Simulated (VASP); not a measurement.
Set up this calculation in VASP 6.6.1, as the native input.

```yaml
Task: single point
Functional: PBE0(alpha)
Potentials_or_basis: VASP PAW PBE potentials, release 64 (Ir, S)
Cutoff: 520 eV
k_mesh: 5 × 5 × 3
Occupations: fermi-dirac, width 0.05 eV
Spin: no spin polarisation
Share_of_exact_exchange: 0.3
Grid_for_exact_exchange_PRECFOCK: Fast
Exchange_at_q_=_0: truncated
Further_INCAR_settings: ALGO = Normal; EDIFF = 1e-06
```

The system is IrS.

```xyz
2
Lattice="3.4897 0.0000 0.0000 -1.7448 3.0222 0.0000 0.0000 0.0000 4.3457" Properties=species:S:1:pos:R:3 pbc="T T T"
Ir    0.0000    0.0000    2.1728
S     1.7448    1.0074    0.0000
```

The cell was built by a generator and needn't be a form met in nature.

The input as run:

POSCAR

```
IrS
1.0
    3.4896986500      0.0000000000      0.0000000000
   -1.7448493200      3.0221676800      0.0000000000
    0.0000000000      0.0000000000      4.3456873700
Ir S
1 1
Direct
    0.0000000000      0.0000000000      0.5000000000
    0.6666666700      0.3333333300      0.0000000000
```

INCAR.step1

```
ALGO     = Normal         # electronic algorithm
EDIFF    = 1E-5           # SCF threshold, eV
ENCUT    = 520            # plane-wave cutoff, eV
GGA      = PE             # functional
ISIF     = 2              # what is computed and relaxed
ISMEAR   = -1             # smearing method
LASPH    = True           # aspherical terms in the spheres
LCHARG   = False          # write CHGCAR
LREAL    = False          # projectors in reciprocal space
LWAVE    = True           # write WAVECAR
NELM     = 60             # most SCF steps
PREC     = Accurate       # precision mode
SIGMA    = 0.05           # smearing width, eV
```

INCAR.step2

```
AEXX     = 0.3            # exact-exchange fraction
ALGO     = Normal         # electronic algorithm
EDIFF    = 1E-6           # SCF threshold, eV
ENCUT    = 520            # plane-wave cutoff, eV
GGA      = PE             # functional
HFRCUT   = -1           
ISIF     = 2              # what is computed and relaxed
ISMEAR   = -1             # smearing method
ISTART   = 1            
LASPH    = True           # aspherical terms in the spheres
LCHARG   = False          # write CHGCAR
LHFCALC  = True           # exact exchange
LREAL    = False          # projectors in reciprocal space
LWAVE    = False          # write WAVECAR
NELM     = 60             # most SCF steps
PREC     = Accurate       # precision mode
PRECFOCK = Fast         
SIGMA    = 0.05           # smearing width, eV
```

KPOINTS

```
k-points
0
Gamma
  5 5 3
```

Potentials or basis: VASP PAW PBE potentials, release 64 (Ir, S).

The run is started by

```bash
$ cat potpaw_PBE.64/Ir/POTCAR potpaw_PBE.64/S/POTCAR > POTCAR
$ cp INCAR.step1 INCAR
$ mpirun -np 1 vasp_std > vasp.out
$ cp INCAR.step2 INCAR
$ mpirun -np 1 vasp_std > vasp.out
```

Results of the run:

```json
{
  "Pressure": "-33.8 GPa",
  "Band gap on the k mesh": "none (metal or under the smearing width)"
}
```

Caveat: the k mesh is coarse (spacing up to 0.48 Å⁻¹), so the values aren't converged, least of all with exact exchange; the pressure on the cell as given is tens of GPa; the PAW data sets were made with another functional, which shifts forces and pressure a little.

Run time: 110 s on 1 thread of Intel(R) Xeon(R) 6975P-C (Granite Rapids), on a shared host, peak memory 0.17 GiB.
